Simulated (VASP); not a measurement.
```
Sn
1.0
    0.00000     3.32622     3.32622
    3.25970     0.00000     3.32622
    3.25970     3.32622     0.00000
Sn
2
Cartesian
  0.00000   0.00000   0.00000
  1.62985   1.66311   1.66311
```

The numbers are results of PBE GGA, VASP's PBE PAW potentials (set 64) (plane waves; VASP), not measurements. Numerical set-up: 480 eV cut-off, 10×10×10 Γ-centred mesh, first-order Methfessel-Paxton smearing of 0.10 eV, potentials Sn_d.

Unless said otherwise, spin-orbit coupling is left out, though it shifts the bands of the heavy elements here.

### Question
Estimate the energy per atom (σ→0), band gap (on the k-mesh) with the smallest direct gap where there is one.

### Answer

The band gap (on the k-mesh) comes out as none (metal, semimetal or under 0.01 eV) and the energy per atom (σ→0) is -3.843 eV/atom.

Total energies compare only between runs with the same potentials, cut-off and functional.

The compound is Sn in the diamond structure, grey tin, stable below 13 °C. This cell was strained or had an atom moved on purpose.
